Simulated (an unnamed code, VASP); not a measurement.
# K (zigzag K chain) in two plane-wave programs, part 2 of 2

Wanted: the spread between two codes on one cell, functional and k mesh. The structure shown is the start of the unnamed-code relaxation below; VASP solves that cell, so the two are compared at the walk's first step. Other levels of theory on this material are compared in a session of their own.

VASP 6.6.1 and the unnamed code.

So far: Starting point; the unnamed code: relaxation, RPBE; VASP: single point, RPBE, start cell.

In doubt: warnings of the run leave room for a lower electronic state (step 2), so energies may not be the lowest and differences between runs may mislead.

## 3. VASP: single point, RPBE, start cell (continued)

Level of this step: RPBE, zero-moment start; plane waves and PAW (K_sv) (VASP).

Numbers of over 12 decimals in the logs are rounded to 6 here.

From OUTCAR (step 3):

```text
ion  position               nearest neighbor table
   1  0.433  0.500  0.000-
   2  0.567  0.500  0.500-

  LATTYP: Found a simple orthorhombic cell.
 ALAT       =     6.8110580000
 B/A-ratio  =     1.7618408183
 C/A-ratio  =     1.9820709206

 Subroutine GETGRP returns: Found  8 space group operations
 (whereof  4 operations were pure point group operations)

The static configuration has the point symmetry C_2v.
 The point group associated with its full space group is D_2h.

 Found      7 irreducible k-points:

   k-points           NKPTS =      7   k-points in BZ     NKDIM =      7   number of bands    NBANDS=     16

   dimension x,y,z NGX =    90 NGY =   80 NGZ =   48
   dimension x,y,z NGXF=   180 NGYF=  160 NGZF=   96

   ENCUT  =  400.0 eV  29.40 Ry    5.42 a.u.  22.02 19.57 11.11*2*pi/ulx,y,z

   NELECT =      18.0000    total number of electrons

 k-points in reciprocal lattice and weights: Automatic mesh
   0.00000000  0.00000000  0.00000000       0.083
   0.00000000  0.00000000  0.08333333       0.167
   0.00000000  0.00000000  0.16666667       0.167
   0.00000000  0.00000000  0.25000000       0.167
   0.00000000  0.00000000  0.33333333       0.167
   0.00000000  0.00000000  0.41666667       0.167
   0.00000000  0.00000000  0.50000000       0.083

 average (electrostatic) potential at core
       1 -42.0356       2 -42.0356

 E-fermi :  -1.8375

 spin component 1
 k-point     1 :       0.0000    0.0000    0.0000
  band No.  band energies     occupation
    ...
      5     -18.1277      1.00000
      6     -18.1029      1.00000
      7     -18.1028      1.00000
      8     -18.0329      1.00000
      9      -2.7520      1.00000
     10      -1.1519      0.00000
     11      -0.9139      0.00000
     12      -0.3853      0.00000
     13      -0.1170      0.00000
     14       0.2385      0.00000
    ...

 k-point     2 :       0.0000    0.0000    0.0833
  band No.  band energies     occupation
    ...
      5     -18.1272      1.00000
      6     -18.1032      1.00000
      7     -18.1016      1.00000
      8     -18.0340      1.00000
      9      -2.7256      1.00000
     10      -1.1318      0.00000
     11      -0.8964      0.00000
     12      -0.3634      0.00000
     13      -0.0948      0.00000
     14      -0.0445      0.00000
    ...

 k-point     3 :       0.0000    0.0000    0.1667
  band No.  band energies     occupation
    ...
      5     -18.1260      1.00000
      6     -18.1044      1.00000
      7     -18.0977      1.00000
      8     -18.0371      1.00000
      9      -2.6466      1.00000
     10      -1.0717      0.00000
     11      -0.8443      0.00000
     12      -0.4233      0.00000
     13      -0.2981      0.00000
     14      -0.0284      0.00000
    ...

 k-point     4 :       0.0000    0.0000    0.2500
  band No.  band energies     occupation
    ...
      5     -18.1240      1.00000
      6     -18.1064      1.00000
      7     -18.0916      1.00000
      8     -18.0422      1.00000
      9      -2.5163      1.00000
     10      -0.9733      0.00000
     11      -0.8072      0.00000
     12      -0.7582      0.00000
     13      -0.1901      0.00000
     14       0.0808      0.00000
    ...

 k-point     5 :       0.0000    0.0000    0.3333
  band No.  band energies     occupation
    ...
      5     -18.1214      1.00000
      6     -18.1090      1.00000
      7     -18.0838      1.00000
      8     -18.0489      1.00000
      9      -2.3362      0.99995
     10      -1.1832      0.00000
     11      -0.8282      0.00000
     12      -0.6393      0.00000
     13      -0.0435      0.00000
     14       0.0967      0.00000
    ...

 k-point     6 :       0.0000    0.0000    0.4167
  band No.  band energies     occupation
    ...
      5     -18.1184      1.00000
      6     -18.1120      1.00000
      7     -18.0750      1.00000
      8     -18.0570      1.00000
      9      -2.1091      0.99564
     10      -1.5274      0.00202
     11      -0.6487      0.00000
     12      -0.4898      0.00000
     13      -0.1751      0.00000
     14      -0.1139      0.00000
    ...

  Total        0.3927828     -0.0926475      1.1870912      0.0000000      0.0000000      0.0000000
  in kB        0.5703396     -0.1345286      1.7237135      0.0000000      0.0000000      0.0000000
  external PRESSURE =       0.7198415 kB  Pullay stress =       0.0000000 kB

  energy-cutoff  :      400.00
  volume of cell :     1103.39
      direct lattice vectors                 reciprocal lattice vectors
    13.500000000  0.000000000  0.000000000     0.074074074  0.000000000  0.000000000
     0.000000000 12.000000000  0.000000000     0.000000000  0.083333333  0.000000000
     0.000000000  0.000000000  6.811058000     0.000000000  0.000000000  0.146820068

 POSITION                                       TOTAL-FORCE (eV/Angst)
 -----------------------------------------------------------------------------------
      5.84462      6.00000      0.00000        -0.247381      0.000000      0.000000
      7.65538      6.00000      3.40553         0.247381      0.000000      0.000000
 -----------------------------------------------------------------------------------
    total drift:                                0.000000     -0.000000     -0.000000

  FREE ENERGIE OF THE ION-ELECTRON SYSTEM (eV)
  ---------------------------------------------------
  free  energy   TOTEN  =        -0.9772462479 eV

  energy  without entropy=       -0.9649741441  energy(sigma->0) =       -0.97111020

 total charge
# of ion       s       p       d       tot
------------------------------------------
    1        1.995   5.568   0.002   7.564
    2        1.995   5.568   0.002   7.564
--------------------------------------------------
tot          3.989  11.135   0.004  15.128

 magnetization (x)
# of ion       s       p       d       tot
------------------------------------------
    1        0.000   0.000  -0.000   0.000
    2        0.000   0.000  -0.000   0.000
--------------------------------------------------
tot          0.000   0.000  -0.000   0.000

[... 6 further parts left out ...]
```

## 4. Side by side

Known differences besides the potentials themselves: the cutoff is 420 eV in the unnamed code and 400 eV in VASP; the unnamed code makes its cores anew for this functional, VASP keeps those of its PBE data sets. Total energies have different zeros and are not compared.

Forces (eV/Å; atoms numbered as in POSCAR):

```csv
atom,"unnamed code x, y, z","VASP x, y, z"
K1,"-0.246, 0.000, 0.000","-0.247, 0.000, 0.000"
K2,"0.246, 0.000, 0.000","0.247, 0.000, 0.000"
```

The forces differ by 0.5 meV/Å r.m.s., which is 0.4 % of the r.m.s. force of 0.143 eV/Å (both taken over all components). Moments aren't recorded for both runs of this pair, so they may hold unlike magnetic states.

## 5. Results

* r.m.s. force difference (single point, RPBE, start cell): 0.52 meV/Å

**Reading.** The r.m.s. force difference is 0.52 meV/Å (single point, RPBE, start cell), within the 12 meV/Å picked in this series as the mark of a large difference. 7 further pairs of this series are not shown here. How closely two codes agree says nothing of how well the functional describes the real material.

What the underlying runs cost (RPBE, spin-polarised, K, 2 atoms, k-mesh 1×1×12), on shared hosts:

| program | run | cutoff | hardware | wall time |
| --- | --- | --- | --- | --- |
| VASP | SCF | 400 eV | 2 MPI ranks of AMD EPYC 7R43 (Zen 3) | not given |
| unnamed code | cell relaxation | 420 eV | 4 threads of Arm Neoverse V1 | 1.8 min |

[Lines on the potential files, build, host, timing and source positions are cut from VASP's logs without a mark.]

[Logs are printed without paths, hosts, clocks, repeated set-up lines and the standing remarks that a program may print on its own settings, such as how far it seeks lower states.]

[Hosts, paths, dates, database ids (printed as entryN), source tags and the programs' standing remarks are cut or masked in the printed files.]

[VASP runs that did not converge can be left out without a line of their own.]
